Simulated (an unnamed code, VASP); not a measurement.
Two plane-wave programs on NaLa2

```
Na La
1.0
     0.00000    3.22844    3.22844
     3.22844    0.00000    3.22844
     3.22844    3.22844    0.00000
Na La
1 2
Cartesian
  0.0000 0.0000 0.0000
  1.6142 1.6142 1.6142
  4.8427 4.8427 4.8427
```

Change from the starting cell: species swapped into the LuH2 type (Fm-3m, No. 225).

Alike in both runs: task relaxation of cell and atoms; functional PBE; k mesh 6 × 6 × 6; occupations gaussian, width 0.1 eV; no spin polarisation.

|  | VASP | unnamed code |
| --- | --- | --- |
| version | VASP 6.6.1 | unnamed code |
| potentials or method | VASP PAW PBE potentials, release 64 (Na_pv, La) | scalar-relativistic, plane waves, PAW |
| plane-wave cutoff (eV) | 600 | 420 |
| valence electrons in the cell | 29 | 31 |

VASP gave:

```
gap on the k mesh at the Fermi level, each at its own relaxed structure (eV) : none
relaxed volume (Å³/atom)                                                     : 40.31
relaxed cell length with the largest relative difference (Å)                 : 5.551
energy change over the relaxation (meV/atom)                                 : -962
```

Task: What did the unnamed code give for the same quantities?

Result: gap on the k mesh at the Fermi level, each at its own relaxed structure (eV): none; relaxed volume (Å³/atom): 40.38; relaxed cell length with the largest relative difference (Å): 5.554; energy change over the relaxation (meV/atom): -959.

A gap of «none» marks a metal or a gap that the smearing closes. The two sets of potentials don't hold the same shells in valence.

Caveats: the volume moved by over 15 %. Spin-orbit coupling is left out, which matters for the levels of La.

Cost of the runs:

- unnamed code: 26 s of wall time on 1 thread of an Arm Neoverse V1, started by `dft run input.yaml --threads 1 --pin off --max-ram 2048MiB --backend cpu --events-out ev --progress --plain --runs-dir out`.

Each time is that of a single run on a shared host, so it is rough. The unnamed code's time covers its whole relaxation, of 9 steps. The unnamed code was a development build.
